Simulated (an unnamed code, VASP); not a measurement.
# SnTeSe: VASP beside the unnamed code, part 2 of 2

One calculation is typed for both programs; each brings its own data sets. How far apart do they land? The cell is taken from a series of runs on this material, whose earlier steps may have relaxed, scaled, displaced or heated it; both programs get it as it stands.

VASP 6.6.1 and the unnamed code.

So far: The starting structure; VASP: zone-centre phonons, PBE.

**3. The unnamed code: zone-centre phonons, PBE**

Level of this step: the unnamed code beside VASP: Kohn-Sham DFT, plane waves, PBE (unnamed code).

The unnamed code runs on its PAW soft_1 files.

The same cell, functional, mesh and smearing now go to the unnamed code, which takes its cutoff from its data sets.

The input, input.yaml:

```yaml
crystal:
  lattice:
    - [3.9526861559, 0.0, 0.0]
    - [-1.9763430779, 3.4577036608, 0.0]
    - [0.0, 0.0, 30.0]
  atoms:
    - { symbol: Sn, position: [-0.0006264787, -0.0012529574, 0.3353700856] }
    - { symbol: Se, position: [0.3327590701, 0.6655181401, 0.3875668204] }
    - { symbol: Te, position: [0.6678674086, 0.3357348172, 0.2737297605] }
  periodic: [true, true, false]
kpoints:
  mp_grid: { grid: [12, 12, 1] }
hamiltonian:
  xc: pbe
  pseudopotentials: { kind: paw, paw: { folder: soft_1 } }
scf:
  occupations: { method: methfessel_paxton, width: 0.2 }
output:
  eigenvalues: true
phonons:
  method: dfpt
```

Launch:

```sh
$ dft run input.yaml --threads 8 --pin off --max-ram 16384MiB --backend cpu --events-out ev --progress --plain --runs-dir out
```

Numbers of over 12 decimals in the logs are rounded to 6 here.

What it wrote:

```text
zone centre: on kpoints.mp_grid the ground state, and the responses unless they are solved on pairs of k-points, stand on 43 of the mesh's 144 k-points, reduced under 2 symmetry operations, with k and −k counted as one. Each operation leaves every solved displacement unchanged or reverses it
Engine: dft, x86_64-unknown-linux-gnu
Pseudopotentials: kind: paw
Pseudopotential: Sn, paw, valence charge 14, recommended cutoff 420 eV (normal), soft_1/Sn.paw
Pseudopotential: Se, paw, valence charge 16, recommended cutoff 420 eV (normal), soft_1/Se.paw
Pseudopotential: Te, paw, valence charge 16, recommended cutoff 420 eV (normal), soft_1/Te.paw
Functional definition: PBE
  parameter kappa = 0.804
  parameter beta = 0.066725
  exchange = pbe_x(kappa = kappa, mu = beta*pi^2/3)
  correlation = pbe_c(beta = beta)
Crystal: 3 atoms, lattice volume = 410.017 Å³
Basis set: ecut = 420 eV, 8097 PW (Γ), exchange–correlation on 54×54×432 points (8 copies of the dense FFT grid, shifted against one another)
Bands: 28, of which v1, the nominal top of the filled ones, is band 23 counted from 1 (22 counted from 0)
Symmetry: 2 space group operations
k-points: 43 of 144 (time reversal used)
Non-local potential: Sn, projectors of the file, l = 0: 2, l = 1: 2, l = 2: 2, l = 3: 1
Non-local potential: Se, projectors of the file, l = 0: 2, l = 1: 2, l = 2: 3, l = 3: 1
Non-local potential: Te, projectors of the file, l = 0: 2, l = 1: 2, l = 2: 2, l = 3: 1
PAW form: soft (Blöchl's): semilocal exchange-correlation on the pseudo side does not see the compensation charge
PAW one-centre angular grid: Sn, 590 points (default); XC on 64 Gauss nodes
PAW one-centre angular grid: Se, 590 points (default); XC on 64 Gauss nodes
PAW one-centre angular grid: Te, 590 points (default); XC on 64 Gauss nodes
Initial density: superposition of atomic densities (neutral atoms: chi_scale 0, normalization atom)
Initial wavefunctions: pseudopotential atomic-orbital guess
Functional: x = pbe(κ = 0.804, μ = 0.219515), c = pbe(β = 0.066725)
iter 1 solved again at ethr=1.85e-3 eV; its pass at ethr=3.10e-3 eV (dr2=8.50e-1 eV) is discarded
SCF iter   1: F=—  HF=-18474.140122 eV  |F-HF|=—  |Δ(HF+E_count)|=         —  Δρ=1.10e-2  dr2=8.63e-1  ethr=1.85e-3  ⟨swp⟩=1.2  Hψ=9609  notcnv=0
preconditioner: auto → LDOS  [metal: Δε(μ)=0.015 eV  Ē_g=9.011 eV  σ=0.200 eV  W_gap=0.06  n_scr=48 (ndim 8)  ℏωp=7.3 eV  f_vac=0.753  D(μ)=1.08/eV (n_scr^D=6)  β→1.0]
SCF iter   2: F=—  HF=-18474.038572 eV  |F-HF|=—  |Δ(HF+E_count)|=   1.02e-1  S|Δr|=    0.00e0  Δρ=6.01e-3  dr2=6.17e-1  ethr=1.85e-3  ⟨swp⟩=4.0  Hψ=3058  notcnv=0  defer=9
SCF iter   3: F=—  HF=-18473.957856 eV  |F-HF|=—  |Δ(HF+E_count)|=   8.07e-2  S|Δr|=    0.00e0  Δρ=1.28e-3  dr2=2.35e-2  ethr=1.34e-3  ⟨swp⟩=2.6  Hψ=2156  notcnv=0  defer=9
SCF iter   4: F=—  HF=-18473.955543 eV  |F-HF|=—  |Δ(HF+E_count)|=   2.31e-3  S|Δr|=    0.00e0  Δρ=4.60e-4  dr2=2.58e-3  ethr=5.10e-5  ⟨swp⟩=3.7  Hψ=2556  notcnv=0  defer=9
SCF iter   5: F=—  HF=-18473.955151 eV  |F-HF|=—  |Δ(HF+E_count)|=   3.92e-4  S|Δr|=    0.00e0  Δρ=1.08e-4  dr2=1.22e-4  ethr=5.61e-6  ⟨swp⟩=2.7  Hψ=1866  notcnv=0  defer=9
SCF iter   6: F=—  HF=-18473.955182 eV  |F-HF|=—  |Δ(HF+E_count)|=   3.19e-5  S|Δr|=    0.00e0  Δρ=3.28e-5  dr2=8.32e-6  ethr=2.64e-7  ⟨swp⟩=2.8  Hψ=2454  notcnv=0  defer=9
SCF iter   7: F=—  HF=-18473.955182 eV  |F-HF|=—  |Δ(HF+E_count)|=   5.86e-8  S|Δr|=    0.00e0  Δρ=1.01e-5  dr2=4.57e-7  ethr=1.81e-8  ⟨swp⟩=3.9  Hψ=2578  notcnv=0  defer=9
SCF iter   8: F=—  HF=-18473.955230 eV  |F-HF|=—  |Δ(HF+E_count)|=   4.79e-5  S|Δr|=    0.00e0  Δρ=2.51e-6  dr2=2.92e-8  ethr=9.94e-10  ⟨swp⟩=3.7  Hψ=2400  notcnv=0  defer=9
SCF iter   9: F=—  HF=-18473.955230 eV  |F-HF|=—  |Δ(HF+E_count)|=   7.18e-8  S|Δr|=    0.00e0  Δρ=7.46e-7  dr2=2.02e-9  ethr=6.34e-11  ⟨swp⟩=3.0  Hψ=2475  notcnv=0  defer=9
SCF iter  10: F=—  HF=-18473.955230 eV  |F-HF|=—  |Δ(HF+E_count)|=   2.97e-8  S|Δr|=    0.00e0  Δρ=1.99e-7  dr2=1.13e-10  ethr=4.38e-12  ⟨swp⟩=3.0  Hψ=2498  notcnv=0  defer=9
SCF iter  11: F=—  HF=-18473.955230 eV  |F-HF|=—  |Δ(HF+E_count)|=   5.31e-9  S|Δr|=    0.00e0  Δρ=4.67e-8  dr2=1.18e-11  ethr=1.00e-12  ⟨swp⟩=17.1  Hψ=8961  notcnv=0
SCF iter  12: F=-18473.955230 eV  HF=-18473.955230 eV  |F-HF|=9.46e-11  |Δ(HF+E_count)|=  4.26e-10  S|Δr|=    0.00e0  Δρ=1.14e-8  dr2=5.90e-13  ethr=1.00e-12  ⟨swp⟩=8.3  Hψ=6389  notcnv=0
SCF 1 converged in 12 iterations: F = -18473.955230 eV  dr2 = 5.90e-13
  greatest PAW one-centre occupation: 1.000 electrons in one spin orbital (limit 2), on the Se atom at site 1 (counted from 0), in its partial waves of l = 2
DFPT response loops at Γ: preconditioner auto → none (partly filled bands, converged f_vac=0.757); β = 0.50; Broyden in place of MSR1
SCF converged after 12 iterations
Stability not checked: this state was not tested for a lower state beside it, because cold or Methfessel-Paxton smearing, or corrected tetrahedra, fill the levels in a way that the test cannot read (fill_not_monotonic; see scf.lower_state_search)
Free energy (F): -18473.955230 eV
Harris-Foulkes:  -18473.955230 eV  (|F-HF|=9.46e-11)
Internal energy: -18473.954208 eV  (E = F + TS)
E sigma→0 (E₀):  -18473.954975 eV
Entropy (-TS):   -0.001022 eV (-0.341 meV/atom)
Fermi energy:    -5.178828 eV
--- Per-component energies (eV) ---
  E_band       = -1374.168371
  E_kinetic    = 449.437637
  E_local      = -86180.900045  (includes V_loc(G=0)·N_el)
  E_nonlocal   = -143.376180
  E_hartree    = 42840.644751
  E_xc         = -331.795377
  E_vxc        = -270.423526  (∫ρ·V_xc dr)
  E_paw        = -11172.380280  (= ΣΔE_a)
  E_vpaw       = -910.195766  (= ΣTr[D̂ρ^β])
  E_aug_tail   = 0.000007  (compensation charges beyond the density's cutoff)
  E_ewald      = 36064.415278
  E_smearing   = -0.001022  (= −TS)
  E_closure    = -0.000000  (closes the sum)
  Σ components = -18473.955230   (vs F -18473.955230, Δ=0.00e0)
--- Band table (eV; the first three rows and the last of 43) ---
  k-point 0: bands = [... 19 lower, -6.3826, -6.3427, -5.1288, -5.0473, -4.5119, -2.4375, -1.6186 (-1.6186°), -1.5653, ... 1 higher]
  k-point 1: bands = [... 19 lower, -6.8421, -6.4706, -5.6647, -5.0948, -4.1202, -2.1043, -1.6628 (-1.6628°), -1.4159, ... 1 higher]
  k-point 2: bands = [... 19 lower, -6.8833, -6.7767, -6.4839, -5.2282, -3.8561, -2.1648, -1.0732 (-1.0732°), -0.9837, ... 1 higher]
  k-point 42: bands = [... 19 lower, -8.8237, -7.9902, -6.9019, -6.1812, -4.2813, -1.5652, -0.7466, -0.2251, ... 1 higher]
  ° read free of the cell's end (the report's vacuum.weakly_bound_levels)
--- Phonons (Γ-DFPT): 9 representative perturbations + reference, on 43 of 144 k-points (Σ response iterations 33) ---
  k mesh reduced under 2 symmetry operations, with k and −k counted as one. Each operation leaves every solved displacement unchanged or reverses it
  ASR residual: 1.198e-4 → 0.000e0 eV/Å²; symmetrization residual: 4.336e-5 eV/Å²
  ASR residual per site (eV/Å²): 1.20e-4 2.32e-5 3.92e-5
  Γ frequencies (cm⁻¹): 0.00 0.00 0.00 76.03 79.10 116.05 118.83 130.54 209.13
  non-analytic LO–TO correction: not included (Born effective charges unavailable; polar crystals: no LO–TO splitting at Γ)
```

Elapsed: 60 s, on 8 threads of AMD EPYC 7B13 (Zen 3), shared host; peak memory 2.3 GiB.

**4. Differences**

Known differences besides the potentials themselves: the unnamed code cuts the interaction across the vacuum, VASP repeats the sheet without a dipole correction; the data sets hold 46 valence electrons in the unnamed code (on its PAW soft_1 files) and 26 in VASP; the cutoff is 420 eV in the unnamed code and 500 eV in VASP. Total energies have different zeros and are not compared.

The two programs side by side:

```csv
quantity,unnamed code,VASP,difference
optical mode 1 (cm⁻¹),76.0,76.4,-0.45 %
optical mode 2 (cm⁻¹),79.1,79.3,-0.25 %
optical mode 3 (cm⁻¹),116.0,116.0,+0.05 %
optical mode 4 (cm⁻¹),118.8,119.2,-0.29 %
optical mode 5 (cm⁻¹),130.5,131.0,-0.34 %
optical mode 6 (cm⁻¹),209.1,209.7,-0.25 %
```

Modes are paired by rising frequency, not by their patterns, so a pair may set unlike modes beside each other; they are those without the splitting of longitudinal modes. Where the cell holds vacuum, a pressure given here is an average over it and none of the material.

**5. Outcome**

```
r.m.s. difference of the optical zone-centre modes, each program's sorted by frequency (zone-centre phonons, PBE) : 0.36 cm⁻¹
```

What this shows: The r.m.s. difference of the optical zone-centre modes, each program's sorted by frequency is 0.36 cm⁻¹ (zone-centre phonons, PBE). The data sets hold unlike numbers of valence electrons (46 in the unnamed code and 26 in VASP), so part of the differences may come from the potentials. Such differences can come from data sets, numerical settings and the points named under the comparisons, not from the functional's error against experiment.

[Lines on the potential files, build, host, timing and source positions are cut from VASP's logs without a mark.]

[Logs are printed without paths, hosts, clocks, repeated set-up lines and the standing remarks that a program may print on its own settings, such as how far it seeks lower states.]

[Hosts, paths, dates, database ids (printed as entryN), source tags and the programs' standing remarks are cut or masked in the printed files.]

[VASP runs that did not converge can be left out without a line of their own.]
